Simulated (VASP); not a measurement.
Input:

```yaml
crystal:
  lattice:
    - [3.30636, 0.00000, 0.00000]
    - [0.00000, 3.30636, 0.00000]
    - [0.00000, 0.00000, 3.30636]
  atoms:
    - { symbol: In, position: [0.50000, 0.50000, 0.50000] }
    - { symbol: Pd, position: [0.00000, 0.00000, 0.00000] }
```

The numbers are results of PBE GGA, VASP's PBE PAW potentials (set 64) (plane waves; VASP), not measurements. Run with 480 eV cut-off, 10×10×10 Γ-centred mesh, first-order Methfessel-Paxton smearing of 0.10 eV, potentials In_d Pd.

Stress in GPa, positive for a compressed cell; the cube axes lie along x, y and z, and the ions stay on their sites.

```tsv
strain	σxx	σyy	σzz
none	0.26	0.26	0.26
εxx = -2.0 %, εyy = -2.0 %	5.24	5.24	5.20
εxx = +1.5 %, εyy = +1.5 %, εzz = +1.5 %	-4.04	-4.04	-4.04
```

Task: Fit C11 and C12 to these rows, and predict the stress for εxx = -4.0 %, εzz = -4.0 %.

Result: Least squares on Δσ_i = −C11 ε_i − C12 (ε_j + ε_k) over all components shown gives C11 = 110 GPa and C12 = 108 GPa, and so σxx, σyy, σzz = 8.94, 8.86, 8.94 GPa. The run gave 11.87, 11.37, 11.87 GPa; the difference holds the non-linear terms and numerical noise. The near-equality of C11 and C12 should not be read as a soft tetragonal shear of PdIn: their small difference is sensitive to the k-mesh and smearing, of which only one setting was run, and to non-linear terms in the fitted rows.

Left out are shears, moved atoms, failed runs and, from the fit, strains over 2.5 %.

The compound is PdIn in the CsCl type structure. The electron count is odd and the run is not spin-polarised, which forces a metal.
